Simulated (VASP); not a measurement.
# GeTe3Pb (Pm-3m) in VASP: a series of runs, part 2 of 2

VASP 6.6.1. The steps go on from the part before.

### Step 5. Relaxation of cell and atoms, PBEsol

INCAR reads:

```
ALGO     = Normal         # electronic algorithm
EDIFF    = 1E-7           # SCF threshold, eV
EDIFFG   = -0.03          # ionic threshold
ENCUT    = 600            # plane-wave cutoff, eV
GGA      = PS             # functional
IBRION   = 2              # ionic algorithm
ISIF     = 3              # what is computed and relaxed
ISMEAR   = 1              # smearing method
LASPH    = T              # aspherical terms in the spheres
LCHARG   = F              # write CHGCAR
LREAL    = F              # projectors in reciprocal space
LWAVE    = F              # write WAVECAR
NELM     = 60             # most SCF steps
NSW      = 80             # ionic steps
PREC     = Accurate       # precision mode
SIGMA    = 0.02           # smearing width, eV
```

KPOINTS reads:

```
k-points
0
Gamma
  4 4 4
```

POSCAR reads:

```
GeTe3Pb
1.0
    5.3587157321      0.0000000000      0.0000000000
    0.0000000000      5.3587157321      0.0000000000
    0.0000000000      0.0000000000      5.3587157321
Pb Ge Te
1 1 3
Direct
    0.0000000000      0.0000000000      0.0000000000
    0.5000000000      0.5000000000      0.5000000000
    0.5000000000      0.5000000000      0.0000000000
    0.0000000000      0.5000000000      0.5000000000
    0.5000000000      0.0000000000      0.5000000000
```

Potentials or basis: VASP PAW PBE potentials, release 64 (Pb_d, Ge_d, Te).

Started as:

```console
> cat potpaw_PBE.64/Pb_d/POTCAR potpaw_PBE.64/Ge_d/POTCAR potpaw_PBE.64/Te/POTCAR > POTCAR
> mpirun -np 1 vasp_std > vasp.out
```

OUTCAR:

```text
EDIFF = 1E-7
   EDIFFG = -0.03
   ENCUT = 600
   GGA = PS
   IBRION = 2
   ISIF = 3
   ISMEAR = 1
   LASPH = T
   LREAL = F
   NELM = 60
   NSW = 80
   PREC = Accurate

 ion  position               nearest neighbor table
   1  0.000  0.000  0.000-   3 3.79   4 3.79   5 3.79   4 3.79   5 3.79   3 3.79   4 3.79   4 3.79
                             3 3.79   5 3.79   5 3.79   3 3.79
   2  0.500  0.500  0.500-   3 2.68   4 2.68   5 2.68   3 2.68   5 2.68   4 2.68
   3  0.500  0.500  0.000-   2 2.68   2 2.68   1 3.79   1 3.79   1 3.79   1 3.79
   4  0.000  0.500  0.500-   2 2.68   2 2.68   1 3.79   1 3.79   1 3.79   1 3.79
   5  0.500  0.000  0.500-   2 2.68   2 2.68   1 3.79   1 3.79   1 3.79   1 3.79

  LATTYP: Found a simple cubic cell.
 ALAT       =     5.3587157321

  Lattice vectors:

 A1 = (   5.3587157321,   0.0000000000,   0.0000000000)
 A2 = (   0.0000000000,   5.3587157321,   0.0000000000)
 A3 = (   0.0000000000,   0.0000000000,   5.3587157321)

Analysis of symmetry for initial positions (statically):
=====================================================================
 Subroutine PRICEL returns:
 Original cell was already a primitive cell.

 Routine SETGRP: Setting up the symmetry group for a
 simple cubic supercell.

 Subroutine GETGRP returns: Found 48 space group operations
 (whereof 48 operations were pure point group operations)
 out of a pool of 48 trial point group operations.

The static configuration has the point symmetry O_h .

Analysis of symmetry for dynamics (positions and initial velocities):
=====================================================================
 Subroutine PRICEL returns:
 Original cell was already a primitive cell.

 Routine SETGRP: Setting up the symmetry group for a
 simple cubic supercell.

 Subroutine GETGRP returns: Found 48 space group operations
 (whereof 48 operations were pure point group operations)
 out of a pool of 48 trial point group operations.
[... 99 lines left out ...]
   ISYM   =      2    0-nonsym 1-usesym 2-fastsym
   POTIM  = 0.5000    time-step for ionic-motion
   TEBEG  =    0.0;   TEEND  =   0.0 temperature during run
   PSTRESS=    0.0 pullay stress
   NELECT =      46.0000    total number of electrons
   NUPDOWN=      -1.0000    fix difference up-down
   EMIN   =  10.00;   EMAX   =-10.00  energy-range for DOS
   EFERMI =   0.00;   METHOD = LEGACY
   ISMEAR =     1;   SIGMA  =   0.02  broadening in eV -4-tet -1-fermi 0-gaus
   EFERMI_NEDOS =   21; number of points for ismear=-14 and -15
   IALGO  =     38    algorithm
   IMIX   =      4    mixing-type and parameters
     AMIX     =   0.40;   BMIX     =  1.00
     AMIX_MAG =   1.60;   BMIX_MAG =  1.00
  volume/ion in A,a.u.               =      30.78       207.69
  Fermi-wavevector in a.u.,A,eV,Ry     =   1.094628  2.068548 16.302656  1.198211
  Thomas-Fermi vector in A             =   2.230937
   LORBIT       =      0    0 simple, 1 ext, 2 COOP (PROOUT), +10 PAW based schemes
   GGA     = PS    functional components
   LHFCALC =     F    Hartree Fock is set to
   AEXX    =    0.0000 exact exchange contribution
   IVDW    =     0    specifies the selected vdW correction
   LEPSILON=     F    determine dielectric tensor
   LRPA    =     F    only Hartree local field effects (RPA)
 conjugate gradient relaxation of ions
 non-spin polarized calculation
 Methfessel and Paxton  Order N= 1 SIGMA  =   0.02
  energy-cutoff  :      600.00
  volume of cell :      153.88
 maximum number of plane-waves:      5216
 NGX is ok and might be reduce to    48
   NGX = 21   NGY = 21   NGZ = 21

--------------------------------------- Ionic step        1  -------------------------------------------

 number of electron      45.9999987 magnetization

 Free energy of the ion-electron system (eV)
  ---------------------------------------------------
  ext. energy  EPLUGINS =         0.00000000
  ---------------------------------------------------
  free energy    TOTEN  =       -18.27765754 eV

  energy without entropy =      -18.27661697  energy(sigma->0) =      -18.27731068

------------------------ aborting loop because EDIFF is reached ----------------------------------------

  FORCE on cell =-STRESS in cart. coord.  units (eV):
  Direction    XX          YY          ZZ          XY          YZ          ZX
  --------------------------------------------------------------------------------------
  -------------------------------------------------------------------------------------
  Total        0.5039257      0.5039257      0.5039257      0.0000000     -0.0000000      0.0000000
  in kB        5.2468046      5.2468046      5.2468046      0.0000000     -0.0000000      0.0000000
  external PRESSURE =       5.2468046 kB  Pullay stress =       0.0000000 kB
[... 65 lines left out ...]
--------------------------------------- Ionic step        3  -------------------------------------------

 number of electron      45.9999987 magnetization

 Free energy of the ion-electron system (eV)
  ---------------------------------------------------
  ext. energy  EPLUGINS =         0.00000000
  ---------------------------------------------------
  free energy    TOTEN  =       -18.28039059 eV

  energy without entropy =      -18.27936132  energy(sigma->0) =      -18.28004750

 E-fermi :   5.5326     XC(G=0):  -9.5899

 val. band max:        5.4856062229   @ k =   0.2500   0.2500   0.2500
 cond. band min:       5.5325911376   @ k =   0.5000   0.2500   0.2500
 fundamental gap:      0.0469849147
 Fermi energy:         5.5325560484

 k-point     1 :       0.0000    0.0000    0.0000
  band No.  band energies     occupation
      1     -19.5062      2.00000
      2     -19.5062      2.00000
      3     -19.4707      2.00000
      4     -19.4707      2.00000
      5     -19.4707      2.00000
      6     -11.7868      2.00000
[... 321 lines left out ...]
  FREE ENERGIE OF THE ION-ELECTRON SYSTEM (eV)
  ---------------------------------------------------
  free  energy   TOTEN  =       -18.2803905901 eV

  energy  without entropy=      -18.2793613197  energy(sigma->0) =      -18.28004750

 reached required accuracy - stopping structural energy minimisation
```

OSZICAR:

```text
N       E                     dE             d eps       ncg     rms          rms(c)
DAV:   1     0.430886790109E+03    0.43089E+03   -0.22313E+04   639   0.253E+03
DAV:   2     0.456949093694E+02   -0.38519E+03   -0.37691E+03   551   0.624E+02
DAV:   3    -0.150536940440E+02   -0.60749E+02   -0.58589E+02   714   0.187E+02
[... 26 lines left out ...]
DAV:   4    -0.182804035826E+02    0.48914E-04   -0.10417E-04   620   0.850E-02    0.392E-02
DAV:   5    -0.182803908171E+02    0.12765E-04   -0.12159E-05   590   0.285E-02    0.117E-02
DAV:   6    -0.182803908175E+02   -0.40382E-09   -0.14365E-06   628   0.161E-02    0.483E-03
DAV:   7    -0.182803905921E+02    0.22540E-06   -0.50057E-08   288   0.285E-03    0.564E-04
DAV:   8    -0.182803905901E+02    0.20600E-08   -0.23359E-08   288   0.167E-03
   3 F= -.18280391E+02 E0= -.18280047E+02  d E =-.273305E-02
```

CONTCAR:

```text
GeTe3Pb
   1.00000000000000
     5.3782059082272058    0.0000000000000000    0.0000000000000000
     0.0000000000000000    5.3782059082272058   -0.0000000000000000
    -0.0000000000000000   -0.0000000000000000    5.3782059082272058
  Pb              Ge              Te
     1     1     3
Direct
     0.0000000000000000    0.0000000000000000    0.0000000000000000
     0.5000000000000000    0.5000000000000000    0.5000000000000000
     0.5000000000000000    0.5000000000000000    0.0000000000000000
     0.0000000000000000    0.5000000000000000    0.5000000000000000
     0.5000000000000000    0.0000000000000000    0.5000000000000000

  0.00000000E+00  0.00000000E+00  0.00000000E+00
  0.00000000E+00  0.00000000E+00  0.00000000E+00
  0.00000000E+00  0.00000000E+00  0.00000000E+00
  0.00000000E+00  0.00000000E+00  0.00000000E+00
  0.00000000E+00  0.00000000E+00  0.00000000E+00
```

Run time: 2.3 min. Hardware: 1 thread of Intel Xeon 6975P-C, shared host; peak memory 0.37 GiB.

Results:

```
Free energy                           : -18.2804 eV
Relaxed volume                        : 31.11 Å³/atom
Relaxed cell                          : a = 5.378 Å, b = 5.378 Å, c = 5.378 Å, α = 90.00°, β = 90.00°, γ = 90.00°
Space group after relaxing (to 0.1 Å) : Pm-3m (No. 221)
Energy gained by relaxing             : 0.5 meV/atom
Ionic steps                           : 3
Pressure after relaxing               : 0.0 GPa
Band gap on the k mesh                : zero (bands 23 and 24 overlap by 1.64 eV)
```

The path:
| step | energy change (eV) | largest force (eV/Å) | pressure (GPa) | volume (Å³) |
| --- | --- | --- | --- | --- |
| 1 | 0.0000 | 0.0000 | 0.52 | 153.88 |
| 2 | -0.0024 | 0.0000 | -0.17 | 156.14 |
| 3 | -0.0027 | 0.0000 | 0.00 | 155.57 |

Final structure:
```
Pb Ge Te
1.0
     5.37821    0.00000    0.00000
     0.00000    5.37821    0.00000
     0.00000    0.00000    5.37821
Pb Ge Te
1 1 3
Direct
  0.00000 0.00000 0.00000
  0.50000 0.50000 0.50000
  0.50000 0.50000 0.00000
  0.00000 0.50000 0.50000
  0.50000 0.00000 0.50000
```

Levels at points of the mesh, in eV from the Fermi level:
| k point | band 19 | band 20 | band 21 | band 22 | band 23 | band 24 | band 25 | band 26 | band 27 |
| --- | --- | --- | --- | --- | --- | --- | --- | --- | --- |
| (0.00, 0.00, 0.00) | -1.23 | -1.23 | -1.23 | -0.73 | -0.73 | -0.73 | 3.07 | 3.07 | 3.07 |
| (0.50, 0.00, 0.00) | -2.21 | -1.49 | -1.35 | -0.56 | -0.56 | -0.14 | 1.41 | 1.94 | 1.94 |
| (0.50, 0.50, 0.00) | -2.33 | -1.66 | -1.66 | -0.56 | 0.41 | 0.88 | 0.88 | 0.88 | 1.46 |
| (0.50, 0.50, 0.50) | -0.51 | -0.51 | 0.90 | 0.90 | 0.90 | 1.22 | 1.22 | 1.22 | 2.45 |

Caveat: the PAW data sets were made with another functional, which shifts forces and pressure a little; spin-orbit coupling is left out, which moves the levels of the heavy elements.

### Step 6. Summary

```tsv
task	cell	k mesh	cutoff (eV)	gap on the mesh (eV)	pressure (GPa)	relaxed volume (Å³/atom)
single point	a = 5.359 Å, 5 atoms	5 × 5 × 5	520	none	0.0	-
single point	a = 5.376 Å, 5 atoms	4 × 4 × 4	520	none	0.0	-
relaxation of cell and atoms	relaxed from a = 4.580 Å, 5 atoms	5 × 5 × 5	600	none	0.2	30.67
relaxation of cell and atoms	relaxed from a = 5.359 Å, 5 atoms	4 × 4 × 4	600	none	0.0	31.11
```

Alike in all rows: level PBEsol; potentials or basis VASP PAW PBE potentials, release 64 (Pb_d, Ge_d, Te); no spin polarisation; smearing methfessel-paxton 0.02 eV.

Caveats: the PAW data sets were made with another functional, which shifts forces and pressure a little; spin-orbit coupling is left out, which moves the levels of the heavy elements; the volume moved by over 15 % at a fixed basis, so the end points are rough (at least some runs).

Absolute energies hang on the potentials; compare differences alone.
